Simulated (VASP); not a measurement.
Input:

```xyz
2
Lattice="3.2500 0.0000 0.0000 0.0000 3.2500 0.0000 0.0000 0.0000 3.2500" Properties=species:S:1:pos:R:3 pbc="T T T"
In     1.7450     1.6750     1.6250
Pd     0.0000     0.0000     0.0000
```

Level of theory: PBE GGA, VASP's PBE PAW potentials (set 64) (plane waves; VASP 6.6.1). Settings: 400 eV cut-off, 9×9×9 Γ-centred mesh, first-order Methfessel-Paxton smearing of 0.10 eV, potentials In_d Pd.

Energy and stress use the plane-wave basis of the starting cell.

Task: The ions, cell shape and volume are relaxed. Which structure does the run end with?

Result: 
```xyz
2
Lattice="3.2947 0.0001 0.0000 0.0000 3.3056 0.0000 0.0000 0.0000 3.3077" Properties=species:S:1:pos:R:3 pbc="T T T"
In     1.7076     1.6781     1.6538
Pd     0.0614     0.0256     0.0000
```
Space group Pm-3m (221), at a tolerance of 0.03 Å.

Task: How do energy and volume change from the first to the last step?

Result: The energy (σ→0) changes by -35.9 meV/atom and the volume by +4.9 %, in 8 ionic steps.

```
step  E(σ→0) (eV)  max force (eV/Å)  pressure (GPa)  volume (Å³)
----  -----------  ----------------  --------------  -----------
1         -8.6613             0.629            7.29        34.33
2         -8.6804             0.167           -5.69        38.36
3         -8.7151             0.330           -0.84        36.44
4         -8.7250             0.224           -0.44        36.24
5         -8.7323             0.031            0.49        35.88
6         -8.7328             0.008           -0.46        36.19
7         -8.7329             0.004           -0.18        36.09
8         -8.7331             0.004            0.01        36.02
```

The compound is PdIn in the CsCl type structure. In the starting cell atoms are displaced from their ideal sites. This run relaxes it. Symmetry was kept, so distortions that lower it aren't found. The electron count is odd and the run is not spin-polarised, which forces a metal.
